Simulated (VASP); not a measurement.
Data:

```xyz
2
Lattice="0.0227 2.2672 2.2672 2.2672 0.0227 2.2672 2.2898 2.2898 0.0000" Properties=species:S:1:pos:R:3 pbc="T T T"
Hf     0.0000     0.0000     0.0000
N      2.2898     2.2898     2.2672
```

Level of theory: PBE GGA, VASP's PBE PAW potentials (set 64) (plane waves; VASP 6.6.1). Settings: 600 eV cut-off, 14×14×14 Γ-centred mesh, first-order Methfessel-Paxton smearing of 0.10 eV, potentials Hf_pv N.

Task: Give the stress tensor in GPa (positive for a compressed cell).

Result: 
```
-0.06  -2.10   0.00
-2.10  -0.06   0.00
 0.00   0.00   0.02
```
The pressure is its mean diagonal, -0.03 GPa.

The compound is HfN in the rock salt structure. This cell was strained or had an atom moved on purpose. The electron count is odd and the run is not spin-polarised, which forces a metal.
